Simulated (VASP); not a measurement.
Data:

```
CELL_PARAMETERS angstrom
      4.71968     0.00000     0.00000
     -2.35984     4.08736     0.00000
      0.00000     0.00000     5.58704
ATOMIC_POSITIONS crystal
  Mn 0.33333 0.66667 0.93753
  Mn 0.66667 0.33333 0.43753
  Sb 0.33333 0.66667 0.43747
  Sb 0.66667 0.33333 0.93747
```
Starting moments (μB, in the order of the record's atoms Mn Mn Sb Sb): 4.1 4.1 -0.2 -0.2.

The numbers are results of r2SCAN meta-GGA, VASP's PBE PAW potentials (set 64) (plane waves; VASP 6.6.1), not measurements. Settings: 400 eV cut-off, 9×9×6 Γ-centred mesh, tetrahedra with Blöchl corrections, potentials Mn_pv Sb.

Unless said otherwise, spin-orbit coupling is left out, though it shifts the bands of the heavy elements here.

Task: What does the run give for the cell moment, energy per atom (σ→0), band gap (over mesh and band path) with the smallest direct gap where there is one?

Result: 
```
Quantity                                                              Result
----------------------------------  ----------------------------------------
band gap (over mesh and band path)  none (metal, semimetal or under 0.01 eV)
cell moment                                                          8.02 μB
energy per atom (σ→0)                                        -20321 meV/atom
```

Task: Give the moment on each site (PAW-sphere projection).

Result: 
```
site  moment (μB)
----  -----------
Mn1          4.09
Mn2          4.09
Sb3         -0.22
Sb4         -0.22
```

The absolute energy has meaning only against runs of the same code, potentials and settings.

The structure was generated: MnSb was put into the wurtzite type (P6_3mc), which need not be its known phase. It was relaxed first, which changed the volume by -19 %. The relaxed cell has space group P6_3/mmc.
